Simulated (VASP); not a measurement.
Ga2PN: relaxation of cell and atoms with PBE

The system is Ga2PN.

```xyz
16
Lattice="-2.4897 -4.9793 -2.4897 -4.9793 2.4897 2.4897 0.0000 4.9793 -4.9793" Properties=species:S:1:pos:R:3 pbc="T T T"
Ga   -2.4897    2.4897   -4.9793
Ga   -2.4897    0.0000   -2.4897
Ga    0.0000    2.4897   -2.4897
Ga    0.0000    0.0000    0.0000
Ga   -4.9793    2.4897   -2.4897
Ga   -2.4897    4.9793   -2.4897
Ga   -4.9793    0.0000    0.0000
Ga   -2.4897    2.4897    0.0000
N    -3.7345    1.2448   -6.2241
N    -3.7345   -1.2448   -3.7345
N    -1.2448    1.2448   -3.7345
N    -1.2448   -1.2448   -1.2448
P    -6.2241    1.2448   -3.7345
P    -3.7345    3.7345   -3.7345
P    -6.2241   -1.2448   -1.2448
P    -3.7345    1.2448   -1.2448
```

The cell comes from a database or a generator and needn't be the stable form of this composition.

```
Program                : VASP 6.6.1
Task                   : relaxation of cell and atoms
Functional             : PBE
Potentials or basis    : VASP PAW PBE potentials, release 64 (Ga_d, N, P)
Cutoff                 : 600 eV
k mesh                 : 5 × 4 × 4
Occupations            : gaussian, width 0.02 eV
Spin                   : no spin polarisation
Further INCAR settings : ALGO = Normal; EDIFF = 1e-06; IBRION = 2; EDIFFG = -0.005; NSW = 40; ISIF = 3
```

- Relaxed volume: 15.84 Å³/atom
- Relaxed cell: a = 6.125 Å, b = 6.179 Å, c = 7.118 Å, α = 90.00°, β = 106.89°, γ = 100.10°
- Space group after relaxing (to 0.05 Å): Cm (No. 8)
- Energy gained by relaxing: 289.0 meV/atom
- Ionic steps: 26
- Pressure after relaxing: 0.0 GPa
- Largest force after relaxing: 0.004 eV/Å
- Band gap on the k mesh: 0.18 eV

Forces on the atoms (eV/Å):
```
Ga  -0.002  0.001  0.001
Ga  -0.002  0.001  0.001
Ga   0.002 -0.001 -0.001
Ga   0.002 -0.001 -0.001
Ga  -0.001  0.001  0.001
Ga   0.001  0.000  0.000
Ga  -0.001  0.001  0.001
Ga   0.001  0.000  0.000
N    0.000 -0.003 -0.003
N    0.000 -0.003 -0.003
N    0.000  0.001  0.002
N    0.000  0.001  0.002
P   -0.001  0.000  0.000
P    0.001  0.000 -0.001
P   -0.001  0.000  0.000
P    0.001  0.000 -0.001
```

The path:
| step | energy change (eV) | largest force (eV/Å) | pressure (GPa) | volume (Å³) |
| --- | --- | --- | --- | --- |
| 1 | 0.0000 | 4.5048 | 9.30 | 246.91 |
| 2 | -3.4329 | 0.9746 | -7.98 | 280.34 |
| 3 | -3.4999 | 1.3199 | -6.51 | 275.69 |
| 4 | -4.3978 | 0.9366 | -0.38 | 255.75 |
| 5 | -4.4030 | 1.0166 | 0.22 | 254.26 |
| 6 | -4.5635 | 0.3700 | 0.67 | 252.26 |
| 7 | -4.5692 | 0.3695 | 0.82 | 251.80 |
| 8 | -4.6033 | 0.2330 | -0.42 | 254.38 |
| 9 | -4.6033 | 0.2300 | -0.40 | 254.35 |
| 10 | -4.6148 | 0.1437 | 0.00 | 253.42 |
| 11 | -4.6172 | 0.1153 | 0.33 | 252.69 |
| 12 | -4.6222 | 0.0536 | -0.01 | 253.41 |
| 13 | -4.6222 | 0.0580 | 0.02 | 253.35 |
| 14 | -4.6230 | 0.0223 | -0.06 | 253.50 |
| 15 | -4.6231 | 0.0221 | -0.06 | 253.51 |
| 16 | -4.6233 | 0.0183 | 0.06 | 253.28 |
| 17 | -4.6233 | 0.0182 | 0.03 | 253.27 |
| 18 | -4.6234 | 0.0122 | 0.01 | 253.33 |
| 19 | -4.6236 | 0.0203 | -0.05 | 253.45 |
| 20 | -4.6237 | 0.0172 | 0.00 | 253.42 |
| 21 | -4.6237 | 0.0119 | 0.04 | 253.33 |
| 22 | -4.6238 | 0.0073 | -0.03 | 253.39 |
| 23 | -4.6238 | 0.0055 | -0.02 | 253.40 |
| 24 | -4.6238 | 0.0080 | -0.02 | 253.40 |
| 25 | -4.6238 | 0.0053 | 0.00 | 253.40 |
| 26 | -4.6238 | 0.0045 | 0.00 | 253.39 |

Final structure:
```
Ga N P
1.0
    -2.46959   -5.01659   -2.49994
    -5.03117    2.53636    2.53632
     0.00001    5.03321   -5.03311
Ga N P
8 4 4
Direct
  0.52146 0.22481 0.88037
  0.52146 0.22481 0.38037
  0.03752 0.03701 0.50938
  0.03752 0.03701 0.00938
  0.47759 0.78599 0.61940
  0.96201 0.45786 0.74049
  0.47759 0.78599 0.11940
  0.96201 0.45786 0.24049
  0.86710 0.29445 0.96678
  0.86710 0.29445 0.46678
  0.38841 0.07936 0.59711
  0.38841 0.07936 0.09711
  0.88111 0.81934 0.72028
  0.36478 0.55117 0.84119
  0.88111 0.81934 0.22028
  0.36478 0.55117 0.34119
```

Levels at points of the mesh, in eV from the valence-band top:
| k point | band 69 | band 70 | band 71 | band 72 | band 73 | band 74 | band 75 | band 76 |
| --- | --- | --- | --- | --- | --- | --- | --- | --- |
| (0.00, 0.00, 0.00) | -0.87 | -0.82 | -0.76 | -0.05 | 0.18 | 1.19 | 2.91 | 3.32 |
| (0.00, 0.50, 0.00) | -1.41 | -1.15 | -0.91 | -0.45 | 1.38 | 1.57 | 2.21 | 2.33 |
| (0.00, 0.00, 0.50) | -1.74 | -1.74 | -1.04 | -1.04 | 2.05 | 2.05 | 2.65 | 2.65 |
| (0.00, 0.50, 0.50) | -1.64 | -1.64 | -1.13 | -1.13 | 2.48 | 2.48 | 2.80 | 2.80 |

It took 39 min on 8 MPI ranks on Intel(R) Xeon(R) 6975P-C (Granite Rapids), with other jobs on the host, peak memory 0.97 GiB a rank.

Caveat: an odd mesh through Γ misses points on the zone boundary, where band edges often lie. PBE gaps usually lie below the measured ones, often by a third to a half.
